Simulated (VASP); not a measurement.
Calculation: PBE GGA with D4 dispersion, VASP's PBE PAW potentials (set 64) (plane waves; VASP).

Input for VASP

### POSCAR
```
SnO2
1
    4.7884688649     0.0000000000     0.0000000000
    0.0000000000     4.7884688649     0.0000000000
    0.0000000000     0.0000000000     3.2373792480
Sn O
2 4
Direct
  0.0000000000   0.0000000000   0.0000000000
  0.5000000000   0.5000000000   0.5000000000
  0.3061484129   0.3061484129   0.0000000000
  0.8061484129   0.1938515871   0.5000000000
  0.1938515871   0.8061484129   0.5000000000
  0.6938515871   0.6938515871   0.0000000000
```

KPOINTS:
```
Automatic mesh
0
Gamma
4 4 6
0 0 0
```

**INCAR**
```
! general
SYSTEM =SnO2
PREC   =Accurate
ENCUT  =520   ! plane-wave cut-off (eV)
LREAL  =.False.   ! projection in real space or not
LASPH  =.True.   ! aspherical one-centre terms

! electronic loop
EDIFF  =1E-6   ! SCF stop (eV)
NELM   =100
ALGO   =Normal   ! blocked Davidson
LMAXMIX=4   ! l cut-off of mixed one-centre charges

! smearing
ISMEAR =0   ! Gaussian
SIGMA  =0.05   ! width (eV)

! functional
GGA    =PE
IVDW   =13   ! D4

! ions
IBRION =2   ! conjugate gradients
NSW    =60
ISIF   =3   ! ions, shape and volume
EDIFFG =-0.02   ! ionic stop

! output
LWAVE  =.False.
LCHARG =.False.
```

POTCAR, in this order: Sn_d O (PBE.64 set). Program: vasp_std.

Unless said otherwise, spin-orbit coupling is left out, though it shifts the bands of the heavy elements here.

Question: Estimate the energy per atom (σ→0), dispersion energy per cell, band gap (on the k-mesh).

Answer: 
| Quantity | Value |
|---|---|
| energy per atom (σ→0) | -6476 meV/atom |
| dispersion energy per cell (6 atoms) | -1.563 eV |
| band gap (on the k-mesh) | 0.82 eV |

File OSZICAR:
```
...
   1 F= -.38855184E+02 E0= -.38855184E+02  d E =-.388552E+02
       N       E                     dE             d eps       ncg     rms          rms(c)
DAV:   1    -0.372929445857E+02   -0.36198E-03   -0.30464E-02  1678   0.135E+00    0.140E-01
DAV:   2    -0.372926838293E+02    0.26076E-03   -0.13438E-03  1817   0.395E-01    0.828E-02
DAV:   3    -0.372924912025E+02    0.19263E-03   -0.29584E-04  2162   0.217E-01    0.959E-03
DAV:   4    -0.372924968687E+02   -0.56662E-05   -0.71335E-05  1614   0.615E-02    0.582E-03
DAV:   5    -0.372924965073E+02    0.36132E-06   -0.17127E-06  1217   0.125E-02
   2 F= -.38855327E+02 E0= -.38855327E+02  d E =-.143016E-03
```

The compound is SnO2 in the rutile structure. This run relaxes it. Symmetry was kept, so distortions that lower it aren't found. The start is the result of an earlier pass.
